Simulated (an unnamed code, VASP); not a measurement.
# Te2W (2H-WTe2 4 layers, 2H (AA')): VASP beside the unnamed code, part 2 of 2

One calculation is typed for both programs; each brings its own data sets. How far apart do they land? Of the first pair: The structure shown is the start of the unnamed-code relaxation below; VASP solves that cell, so the two are compared at the walk's first step.

VASP 6.6.1 and the unnamed code.

So far: The structure; the unnamed code: relaxation, PBE with D3(BJ).

## Step 3: VASP: single point, PBE with D3(BJ), start cell, pair 1

Level of this step: PBE with D3(BJ), no spin polarisation; plane waves and PAW (Te, W) (VASP).

The same cell, functional, mesh and smearing now go to VASP, with its own data sets.

Lines of VASP's logs that name or quote its potential files are left out.

Contents of INCAR:

```
SYSTEM = Te2W
PREC = Accurate
ENCUT = 520
EDIFF = 1E-06
NELM = 120
ISMEAR = -1
SIGMA = 0.05
LREAL = .FALSE.
ALGO = Normal
GGA = PE
IVDW = 12
NBANDS = 48
LASPH = .TRUE.
LORBIT = 11
LWAVE = .FALSE.
LCHARG = .FALSE.
ISIF = 2
LDIPOL = .TRUE.
IDIPOL = 3
DIPOL = 0.5 0.5 0.5
LVHAR = .TRUE.
GGA_COMPAT = .FALSE.
EFERMI = MIDGAP
NELMDL = -8
KPAR = 2
```

Contents of POSCAR:

```
Te2W
1.0
    3.5500000000      0.0000000000      0.0000000000
   -1.7750000000      3.0743900000      0.0000000000
    0.0000000000      0.0000000000     82.6345270000
Te W
8 4
Direct
    0.3333332791      0.6666665582      0.3436820059
    0.3333332791      0.6666665582      0.3918898453
    0.0000000000      0.0000000000      0.4318247262
    0.0000000000      0.0000000000      0.4800325656
    0.3333332791      0.6666665582      0.5199674465
    0.3333332791      0.6666665582      0.5681752859
    0.0000000000      0.0000000000      0.6081101668
    0.0000000000      0.0000000000      0.6563179941
    0.0000000000      0.0000000000      0.3677859256
    0.3333332791      0.6666665582      0.4559286459
    0.0000000000      0.0000000000      0.5440713662
    0.3333332791      0.6666665582      0.6322140744
```

Contents of KPOINTS:

```
Automatic mesh
0
Gamma
12 12 1
0 0 0
```

PAW data sets: Te and W (PBE family, release 64).

On the command line:

```
mpirun -np 2 vasp_std
```

Numbers of over 12 decimals in the logs are rounded to 6 here.

The program printed:

```text
[banner, memory and clock lines left out]
running    2 mpi-ranks, on    1 nodes
 distrk:  each k-point on    1 cores,    2 groups
 distr:  one band on    1 cores,    1 groups

 POSCAR found type information on POSCAR TeW
 POSCAR found :  2 types and      12 ions
 LDA part: xc-table for (Slater+PW92), standard interpolation
|                                                                             |
|           W    W    AA    RRRRR   N    N  II  N    N   GGGG   !!!           |
|           W    W   A  A   R    R  NN   N  II  NN   N  G    G  !!!           |
|           W    W  A    A  R    R  N N  N  II  N N  N  G       !!!           |
|           W WW W  AAAAAA  RRRRR   N  N N  II  N  N N  G  GGG   !            |
|           WW  WW  A    A  R   R   N   NN  II  N   NN  G    G                |
|           W    W  A    A  R    R  N    N  II  N    N   GGGG   !!!           |
|                                                                             |
|     One of the lattice vectors is very long (>50 A), but AMIN is rather     |
|     large. This can spoil convergence since charge sloshing might occur     |
|     along the long lattice vector. If problems with convergence are         |
|     observed, try to decrease AMIN to a smaller value (e.g. 0.01).          |
|     Note: This warning only applies if the self-consistency cycle is        |
|     used.                                                                   |
|                                                                             |

 POSCAR, INCAR and KPOINTS ok, starting setup
 FFT: planning ... GRIDC
 FFT: planning ... GRID_SOFT
 FFT: planning ... GRID
 WAVECAR not read
 entering main loop
       N       E                     dE             d eps       ncg     rms          rms(c)
DAV:   1     0.476726170880E+03    0.47673E+03   -0.22614E+04  1840   0.109E+03
DAV:   2    -0.102170010644E+02   -0.48694E+03   -0.46752E+03  2704   0.192E+02
DAV:   3    -0.763409864315E+02   -0.66124E+02   -0.64781E+02  2320   0.744E+01
DAV:   4    -0.799383073725E+02   -0.35973E+01   -0.35583E+01  2728   0.194E+01
DAV:   5    -0.800623561649E+02   -0.12405E+00   -0.12341E+00  2912   0.373E+00
DAV:   6    -0.800655399130E+02   -0.31837E-02   -0.31778E-02  2776   0.577E-01
DAV:   7    -0.800656547098E+02   -0.11480E-03   -0.11458E-03  2920   0.109E-01
DAV:   8    -0.800656593857E+02   -0.46759E-05   -0.46727E-05  2696   0.186E-02    0.317E+01
DAV:   9    -0.776845762117E+02    0.23811E+01   -0.18064E+01  2640   0.130E+01    0.156E+01
DAV:  10    -0.777395161108E+02   -0.54940E-01   -0.20492E+01  2504   0.148E+01    0.116E+01
DAV:  11    -0.764091146570E+02    0.13304E+01   -0.32702E+00  2464   0.675E+00    0.305E+00
DAV:  12    -0.763270898073E+02    0.82025E-01   -0.11264E+00  2536   0.318E+00    0.146E+00
DAV:  13    -0.763172996182E+02    0.97902E-02   -0.11120E-01  2504   0.130E+00    0.540E-01
DAV:  14    -0.763171968386E+02    0.10278E-03   -0.41524E-03  2456   0.264E-01    0.349E-01
[...]
DAV:  25    -0.763164891888E+02   -0.47801E-04   -0.15984E-06  1792   0.455E-03    0.376E-03
DAV:  26    -0.763165055508E+02   -0.16362E-04   -0.12882E-06  1672   0.380E-03    0.286E-03
DAV:  27    -0.763165099556E+02   -0.44049E-05   -0.10831E-07  1160   0.118E-03    0.153E-03
DAV:  28    -0.763165239931E+02   -0.14037E-04   -0.22231E-07  1376   0.101E-03    0.130E-03
DAV:  29    -0.763165281134E+02   -0.41203E-05   -0.55126E-08  1240   0.704E-04    0.148E-03
DAV:  30    -0.763165306786E+02   -0.25652E-05   -0.28478E-08  1104   0.601E-04    0.973E-04
DAV:  31    -0.763165338579E+02   -0.31793E-05   -0.39209E-08  1224   0.607E-04    0.513E-04
DAV:  32    -0.763165344459E+02   -0.58800E-06   -0.77971E-09  1064   0.333E-04
   1 F= -.81907143E+02 E0= -.81907019E+02  d E =-.248234E-03
```

From OUTCAR (step 3):

```text
ion  position               nearest neighbor table
   1  0.333  0.667  0.344-   9 2.86   9 2.86   9 2.86
   2  0.333  0.667  0.392-   9 2.86   9 2.86   9 2.86
   3  0.000  0.000  0.432-  10 2.86  10 2.86  10 2.86
   4  0.000  0.000  0.480-  10 2.86  10 2.86  10 2.86
   5  0.333  0.667  0.520-  11 2.86  11 2.86  11 2.86
   6  0.333  0.667  0.568-  11 2.86  11 2.86  11 2.86
   7  0.000  0.000  0.608-  12 2.86  12 2.86  12 2.86
   8  0.000  0.000  0.656-  12 2.86  12 2.86  12 2.86
   9  0.000  0.000  0.368-   2 2.86   1 2.86   2 2.86   2 2.86   1 2.86   1 2.86
  10  0.333  0.667  0.456-   4 2.86   3 2.86   4 2.86   4 2.86   3 2.86   3 2.86
  11  0.000  0.000  0.544-   6 2.86   5 2.86   6 2.86   6 2.86   5 2.86   5 2.86
  12  0.333  0.667  0.632-   7 2.86   7 2.86   7 2.86   8 2.86   8 2.86   8 2.86

  LATTYP: Found a hexagonal cell.
 ALAT       =     3.5500000000
 C/A-ratio  =    23.2773315493

 Subroutine GETGRP returns: Found 12 space group operations
 (whereof  6 operations were pure point group operations)

The static configuration has the point symmetry C_3v.
 The point group associated with its full space group is D_3d.

 Found     19 irreducible k-points:

   k-points           NKPTS =     19   k-points in BZ     NKDIM =     19   number of bands    NBANDS=     48

   dimension x,y,z NGX =    28 NGY =   28 NGZ =  630
   dimension x,y,z NGXF=    56 NGYF=   56 NGZF= 1260

   ENCUT  =  520.0 eV  38.22 Ry    6.18 a.u.   6.60  6.60153.65*2*pi/ulx,y,z

   NELECT =      72.0000    total number of electrons

 k-points in reciprocal lattice and weights: Automatic mesh
   0.00000000  0.00000000  0.00000000       0.007
   0.08333333 -0.00000000  0.00000000       0.042
   0.16666667 -0.00000000  0.00000000       0.042
   0.25000000 -0.00000000  0.00000000       0.042
   0.33333333 -0.00000000  0.00000000       0.042
   0.41666667 -0.00000000  0.00000000       0.042
   0.50000000 -0.00000000  0.00000000       0.021
   0.08333333  0.08333333  0.00000000       0.042
   0.16666667  0.08333333  0.00000000       0.083
[...]
0.33333333  0.25000000  0.00000000       0.083
   0.33333333  0.33333333  0.00000000       0.014

 dipolmoment           0.000000      0.000000     -0.000026 electrons x Angstroem

 average (electrostatic) potential at core
       1 -94.9319       2 -94.9527       3 -94.9589       4 -94.9583       5 -94.9584
       6 -94.9592       7 -94.9530       8 -94.9324       9 -46.5445      10 -46.5415
      11 -46.5416      12 -46.5449

 E-fermi :  -0.2276

 k-point     1 :       0.0000    0.0000    0.0000
  band No.  band energies     occupation
    ...
     32      -1.0805      2.00000
     33      -1.0712      2.00000
     34      -1.0712      2.00000
     35      -0.9711      2.00000
     36      -0.8883      2.00000
     37       2.1680      0.00000
     38       2.1680      0.00000
     39       2.1707      0.00000
     40       2.1707      0.00000
     41       2.1743      0.00000
    ...

 k-point     2 :       0.0833   -0.0000    0.0000
  band No.  band energies     occupation
    ...
     32      -1.2044      2.00000
     33      -1.1940      2.00000
     34      -0.9826      2.00000
     35      -0.9482      2.00000
     36      -0.9273      2.00000
     37       1.7520      0.00000
     38       1.7799      0.00000
     39       1.8048      0.00000
     40       1.8208      0.00000
     41       1.8469      0.00000
    ...

 k-point     3 :       0.1667   -0.0000    0.0000
  band No.  band energies     occupation
    ...
     32      -1.5069      2.00000
     33      -1.5033      2.00000
     34      -1.2316      2.00000
     35      -1.1709      2.00000
     36      -1.1443      2.00000
     37       0.8963      0.00000
     38       0.9754      0.00000
     39       1.0923      0.00000
     40       1.1743      0.00000
     41       1.4172      0.00000
    ...

 Edisp (eV)   -5.59061

  Total     -16.29138   -16.29138   -35.58139    -0.00000     0.00000     0.00000
  in kB     -28.94141   -28.94141   -63.20984    -0.00000     0.00000     0.00000
  external pressure =      -40.36 kB  Pullay stress =        0.00 kB

  energy-cutoff  :      520.00
  volume of cell :      901.88
      direct lattice vectors                 reciprocal lattice vectors
     3.550000000  0.000000000  0.000000000     0.281690141  0.162633888  0.000000000
    -1.775000000  3.074390000  0.000000000     0.000000000  0.325267777  0.000000000
     0.000000000  0.000000000 82.634527000     0.000000000  0.000000000  0.012101479

 POSITION                                       TOTAL-FORCE (eV/Angst)
 -----------------------------------------------------------------------------------
      0.00000      2.04959     28.40000        -0.000000     -0.000000      2.181540
      0.00000      2.04959     32.38363         0.000000      0.000000     -2.073042
      0.00000      0.00000     35.68363         0.000000      0.000000      2.094361
      0.00000      0.00000     39.66726        -0.000000      0.000000     -2.092919
      0.00000      2.04959     42.96726         0.000000     -0.000000      2.092919
      0.00000      2.04959     46.95090        -0.000000      0.000000     -2.094361
      0.00000      0.00000     50.25090        -0.000000     -0.000000      2.073042
      0.00000      0.00000     54.23453         0.000000      0.000000     -2.181540
      0.00000      0.00000     30.39182        -0.000000     -0.000000     -0.021930
      0.00000      2.04959     37.67545        -0.000000      0.000000     -0.001027
      0.00000      0.00000     44.95908         0.000000      0.000000      0.001027
      0.00000      2.04959     52.24271         0.000000      0.000000      0.021930
 -----------------------------------------------------------------------------------
    total drift:                               -0.000000      0.000422     -0.001951

  FREE ENERGIE OF THE ION-ELECTRON SYSTEM (eV)
  ---------------------------------------------------
  free  energy   TOTEN  =       -81.9071432425 eV

  energy  without entropy=      -81.9068950080  energy(sigma->0) =      -81.90701913

 vacuum level on the upper side and lower side of the slab         3.888         3.889

 total charge
# of ion       s       p       d       tot
------------------------------------------
    1        1.384   1.928   0.050   3.362
    2        1.387   1.920   0.053   3.361
    3        1.387   1.920   0.053   3.360
    4        1.388   1.920   0.053   3.360
    5        1.388   1.920   0.053   3.360
    6        1.387   1.920   0.053   3.360
    7        1.387   1.920   0.053   3.361
    8        1.384   1.928   0.050   3.362
    9        0.463   0.423   3.921   4.808
   10        0.464   0.423   3.923   4.810
   11        0.464   0.423   3.923   4.810
   12        0.463   0.423   3.921   4.808
--------------------------------------------------
tot         12.948  17.067  16.108  46.123

[... 3 further parts left out ...]
```

This run has no spin polarisation, so a moment on W, if there is one, isn't seen. The gap is read on the k-mesh alone, so it is an upper bound where the band edges lie off the mesh. The data set W keeps the semicore shell frozen, which is cheaper and a little less accurate.

## Step 4: Comparison

Known differences besides the potentials themselves: the unnamed code cuts the interaction across the vacuum, VASP repeats the sheet with a dipole correction (LDIPOL); the data sets hold 184 valence electrons in the unnamed code (on its PAW soft_1 files) and 72 in VASP; the cutoff is 420 eV in the unnamed code and 520 eV in VASP. Total energies have different zeros and are not compared.

Forces on 7 of the 12 atoms, those with the largest forces and the largest differences (eV/Å; atoms numbered as in POSCAR):

| atom | unnamed code x, y, z | VASP x, y, z |
| --- | --- | --- |
| Te1 | 0.000, 0.000, 2.106 | 0.000, 0.000, 2.182 |
| Te2 | 0.000, 0.000, -2.002 | 0.000, 0.000, -2.073 |
| Te3 | 0.000, 0.000, 2.023 | 0.000, 0.000, 2.094 |
| Te4 | 0.000, 0.000, -2.021 | 0.000, 0.000, -2.093 |
| Te5 | 0.000, 0.000, 2.021 | 0.000, 0.000, 2.093 |
| Te6 | 0.000, 0.000, -2.023 | 0.000, 0.000, -2.094 |
| Te8 | 0.000, 0.000, -2.106 | 0.000, 0.000, -2.182 |

The forces differ by 34 meV/Å r.m.s., which is 3.4 % of the r.m.s. force of 0.995 eV/Å (both taken over all components). Where the cell holds vacuum, a pressure given here is an average over it and none of the material.

## Step 5: unnamed code: relaxation, PBE with D3(BJ)

This run makes the geometry at which the two programs are then compared.

The structure compared here is the end of the unnamed-code relaxation.

This is the run of step 2 again, met here at its other cell.

## Step 6: VASP: single point, PBE with D3(BJ), relaxed cell, pair 2

The same cell, functional, mesh and smearing now go to VASP, with its own data sets.

INCAR is that of step 3.

Contents of POSCAR:

```
Te2W
1.0
    3.5026469087      0.0000000000      0.0000000000
   -1.7513234544      3.0333812034      0.0000000000
    0.0000000000      0.0000000000     82.6345273718
Te W
8 4
Direct
    0.3333333333      0.6666666667      0.3532318847
    0.3333333333      0.6666666667      0.3974232160
    0.0000000000      0.0000000000      0.4363600803
    0.0000000000      0.0000000000      0.4805193112
    0.3333333333      0.6666666667      0.5194806888
    0.3333333333      0.6666666667      0.5636399197
    0.0000000000      0.0000000000      0.6025767840
    0.0000000000      0.0000000000      0.6467681153
    0.0000000000      0.0000000000      0.3753183754
    0.3333333333      0.6666666667      0.4584392668
    0.0000000000      0.0000000000      0.5415607332
    0.3333333333      0.6666666667      0.6246816246
```

KPOINTS is that of step 3.

On the command line:

```
mpirun -np 2 vasp_std
```

The program printed:

```text
[banner, memory and clock lines left out]
running    2 mpi-ranks, on    1 nodes
[...]
LDA part: xc-table for (Slater+PW92), standard interpolation
 [... a notice as in an earlier step ...]

 POSCAR, INCAR and KPOINTS ok, starting setup
[...]
entering main loop
       N       E                     dE             d eps       ncg     rms          rms(c)
DAV:   1     0.504825096744E+03    0.50483E+03   -0.23045E+04  1888   0.109E+03
DAV:   2    -0.116119611466E+02   -0.51644E+03   -0.49743E+03  2736   0.199E+02
DAV:   3    -0.771692984491E+02   -0.65557E+02   -0.64622E+02  2280   0.757E+01
DAV:   4    -0.804804756916E+02   -0.33112E+01   -0.32812E+01  2792   0.193E+01
[...]
DAV:  30    -0.777187618037E+02   -0.12419E-05   -0.22516E-09  1080   0.314E-04    0.767E-04
DAV:  31    -0.777187629860E+02   -0.11823E-05   -0.28361E-09  1128   0.220E-04    0.413E-04
DAV:  32    -0.777187633783E+02   -0.39228E-06    0.51811E-09  1064   0.138E-04
   1 F= -.83796162E+02 E0= -.83796152E+02  d E =-.200411E-04
```

From OUTCAR (step 6):

```text
 Edisp (eV)   -6.07740

  Total      -0.93448    -0.93448    -1.11349     0.00000    -0.00000    -0.00000
  in kB      -1.70528    -1.70528    -2.03194     0.00000    -0.00000    -0.00000
  external pressure =       -1.81 kB  Pullay stress =        0.00 kB

 POSITION                                       TOTAL-FORCE (eV/Angst)
 -----------------------------------------------------------------------------------
     -0.00000      2.02225     29.18915        -0.000000      0.000000      0.071714
     -0.00000      2.02225     32.84088         0.000000     -0.000000     -0.067910
      0.00000      0.00000     36.05841         0.000000      0.000000      0.067459
      0.00000      0.00000     39.70749        -0.000000     -0.000000     -0.066956
     -0.00000      2.02225     42.92704        -0.000000      0.000000      0.066956
     -0.00000      2.02225     46.57612        -0.000000      0.000000     -0.067459
      0.00000      0.00000     49.79365        -0.000000      0.000000      0.067910
      0.00000      0.00000     53.44538         0.000000     -0.000000     -0.071714
      0.00000      0.00000     31.01426         0.000000      0.000000     -0.000724
     -0.00000      2.02225     37.88291         0.000000     -0.000000      0.000085
      0.00000      0.00000     44.75162        -0.000000      0.000000     -0.000085
     -0.00000      2.02225     51.62027        -0.000000     -0.000000      0.000724
 -----------------------------------------------------------------------------------
    total drift:                                0.000000     -0.000000      0.000011

  FREE ENERGIE OF THE ION-ELECTRON SYSTEM (eV)
  ---------------------------------------------------
  free  energy   TOTEN  =       -83.7961617613 eV

  energy  without entropy=      -83.7961417202  energy(sigma->0) =      -83.79615174

[... 1 part as in an earlier step ...]

[... 2 further parts left out ...]
[key lines of the parts left out:]
E-fermi :  -0.0982
```

## Step 7: Differences

What differs besides the data sets and the points named for the pairs above, as far as they apply: the data sets hold 184 valence electrons in the unnamed code (on its PAW soft_1 files) and 72 in VASP. Total energies have different zeros and are not compared.

The two programs side by side:

| quantity | unnamed code | VASP | difference |
| --- | --- | --- | --- |
| gap on the k mesh (eV) | 0.885 | 0.882 | +0.003 |

Forces on 7 of the 12 atoms, those with the largest forces and the largest differences (eV/Å; atoms numbered as in POSCAR):

| atom | unnamed code x, y, z | VASP x, y, z |
| --- | --- | --- |
| Te1 | 0.000, 0.000, 0.000 | 0.000, 0.000, 0.072 |
| Te2 | 0.000, 0.000, 0.000 | 0.000, 0.000, -0.068 |
| Te3 | 0.000, 0.000, 0.000 | 0.000, 0.000, 0.067 |
| Te4 | 0.000, 0.000, 0.001 | 0.000, 0.000, -0.067 |
| Te6 | 0.000, 0.000, 0.000 | 0.000, 0.000, -0.067 |
| Te7 | 0.000, 0.000, 0.000 | 0.000, 0.000, 0.068 |
| Te8 | 0.000, 0.000, 0.000 | 0.000, 0.000, -0.072 |

The forces differ by 32 meV/Å r.m.s., where the r.m.s. force is 0.000 eV/Å in the unnamed code and 0.032 eV/Å in VASP: the atoms lie near their places of rest in the unnamed code, so a percentage would say little (all taken over all components). A gap on the mesh is an upper bound, since the band edges may lie between its points; neither run holds spin-orbit coupling, which can move the band edges of a compound of W. Where the cell holds vacuum, a pressure given here is an average over it and none of the material.

## Step 8: Results

| Property | Result |
| --- | --- |
| r.m.s. force difference (single point, PBE with D3(BJ), start cell, pair 1) | 3.4 % of the r.m.s. force |
| r.m.s. force difference (single point, PBE with D3(BJ), relaxed cell, pair 2) | 32 meV/Å |

What this shows: The r.m.s. force difference is 32 meV/Å (single point, PBE with D3(BJ), relaxed cell, pair 2), beyond the 12 meV/Å picked in this series as the mark of a large difference. The data sets hold unlike numbers of valence electrons (184 in the unnamed code and 72 in VASP), so part of the differences may come from the potentials. What causes the difference of the single point, PBE with D3(BJ), start cell, pair 1 pair stays open here. What causes the difference of the single point, PBE with D3(BJ), relaxed cell, pair 2 pair stays open here. How closely two codes agree says nothing of how well the functional describes the real material.

[Lines on the potential files, build, host, timing and source positions are cut from VASP's logs without a mark.]

[Logs are printed without paths, hosts, clocks, repeated set-up lines and the standing remarks that a program may print on its own settings, such as how far it seeks lower states.]

[Hosts, paths, dates, database ids (printed as entryN), source tags and the programs' standing remarks are cut or masked in the printed files.]

[VASP runs that did not converge can be left out without a line of their own.]
